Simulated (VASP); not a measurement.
The cell holds one Ca (fcc) (100) slab, with vacuum along c, ions free to move until forces fall under 0.03 eV/Å, no reconstruction beyond this cell, dipole correction on.

Consider the following.

```xyz
4
Lattice="3.9067 0.0000 0.0000 0.0000 3.9067 0.0000 0.0000 0.0000 25.9016" Properties=species:S:1:pos:R:3 pbc="T T T"
Ca     0.0000     1.9533     8.8167
Ca     1.9533     0.0000    11.5550
Ca     0.0000     1.9533    14.3466
Ca     1.9533     0.0000    17.0848
```

Calculation: PBE GGA, VASP's PBE PAW potentials (set 64) (plane waves; VASP). Run with 400 eV cut-off, 7×7×1 Γ-centred mesh, first-order Methfessel-Paxton smearing of 0.10 eV, potentials Ca_sv.

Slab and bulk use different k-meshes, so the surface energy is good to a few per cent at best.

### Question
Predict its surface energy, work function, band gap (on the k-mesh).

### Answer

```
Item                                                         Value
------------------------  ----------------------------------------
surface energy                                           0.45 J/m²
work function                                              2.80 eV
band gap (on the k-mesh)  none (metal, semimetal or under 0.01 eV)
```

The cell is a thin slab with vacuum, built from Ca (fcc): (100) face.
